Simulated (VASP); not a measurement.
Given:

```
Zn
1.0
    1.32944    -2.30265     0.00000
    1.32944     2.30265     0.00000
    0.00000     0.00000     4.67844
Zn
2
Cartesian
  1.32944   0.76755   1.16961
  1.32944  -0.76755   3.50883
```

Level of theory: LDA (Ceperley-Alder, Perdew-Zunger), VASP's LDA PAW potentials (set 64) (plane waves; VASP 6.6.1). Settings: 520 eV cut-off, 16×16×8 Γ-centred mesh, first-order Methfessel-Paxton smearing of 0.10 eV, potentials Zn.

**Question.** The ions and cell shape at fixed volume are relaxed. Give the cell that the relaxation ends in.

**Answer.** 
```
Zn
1.0
    1.30574    -2.26161     0.00000
    1.30574     2.26161     0.00000
    0.00000     0.00000     4.84976
Zn
2
Direct
  0.33333   0.66667   0.25000
  0.66667   0.33333   0.75000
```
Space group P6_3/mmc (194), at a tolerance of 0.03 Å.

**Question.** How much energy does the relaxation gain?

**Answer.** The energy (σ→0) changes by -10.3 meV/atom, in 4 ionic steps.

The compound is Zn in the hcp structure. This cell is one point of a volume scan, at 1.06 of the reference volume. Symmetry was kept, so distortions that lower it aren't found.
